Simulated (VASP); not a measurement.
A run of VASP 6.6.1 is set up as follows.

Contents of INCAR:

```
SYSTEM = Ag4W4C3
  PREC = Accurate
  ENCUT = 520
  EDIFF = 1E-6
  ISMEAR = 1
  SIGMA = 0.1
  LREAL = .FALSE.
  LASPH = .TRUE.
  NELM = 80
  ALGO = Fast
  ISIF = 2
  LWAVE = .FALSE.
  LCHARG = .TRUE.
  LDIPOL = .TRUE.
  IDIPOL = 3
  DIPOL = 0.5 0.5 0.463
  GGA = PE
  LVHAR = .TRUE.
  LVACPOTAV = .TRUE.
  KPAR = 4
```

File KPOINTS:

```
regular mesh
0
G
  13 13 1
  0 0 0
```

POSCAR

```
Ag4W4C3
1.0
    1.4613884900      2.5311991400      0.0000000000
   -2.9227769700      0.0000000000      0.0000000000
    0.0000000000      0.0000000000     30.9490871400
W C Ag
4 3 4
Direct
    0.0000000000      0.0000000000      0.1938667800
    0.0000000000      0.0000000000      0.2860254700
    0.0000000000      0.0000000000      0.3781841600
    0.0000000000      0.0000000000      0.4703428400
    0.6666670000      0.3333330000      0.2399461300
    0.6666670000      0.3333330000      0.3321048100
    0.6666670000      0.3333330000      0.4242635000
    0.0000000000      0.0000000000      0.5769695700
    0.6666670000      0.3333330000      0.6533574500
    0.3333330000      0.6666670000      0.7297453300
    1.0000000000      0.0000000000      0.8061332200
```

Potentials or basis: VASP PAW PBE potentials, release 64 (W_sv, C, Ag).

Command:

```sh
$ cat potpaw_PBE.64/W_sv/POTCAR potpaw_PBE.64/C/POTCAR potpaw_PBE.64/Ag/POTCAR > POTCAR
$ mpirun -np 4 vasp_std > vasp.out
```

**Question.** Estimate the work function of the upper face.

**Answer.** 4.28 eV.

**Question.** Estimate the work function of the lower face.

**Answer.** 4.84 eV.

**Question.** Estimate the largest force.

**Answer.** 1.130 eV/Å.

**Question.** What does it give for the band gap on the k mesh?

**Answer.** None (metal or under the smearing width).

Forces on the atoms (eV/Å):
```
W    0.000  0.000  1.130
W    0.000  0.000 -0.345
W    0.000  0.000  0.267
W    0.000  0.000 -0.523
C    0.000  0.000 -0.799
C    0.000  0.000 -0.001
C    0.000  0.000  0.824
Ag   0.000  0.000 -0.638
Ag   0.000  0.000  0.018
Ag   0.000  0.000 -0.004
Ag   0.000  0.000  0.070
```

The run has no spin-orbit coupling, so splittings on W are missing.

The VASP run behind this took 5.4 min on 4 MPI ranks of Intel Xeon 6975P-C (Granite Rapids). The host was shared with other jobs.
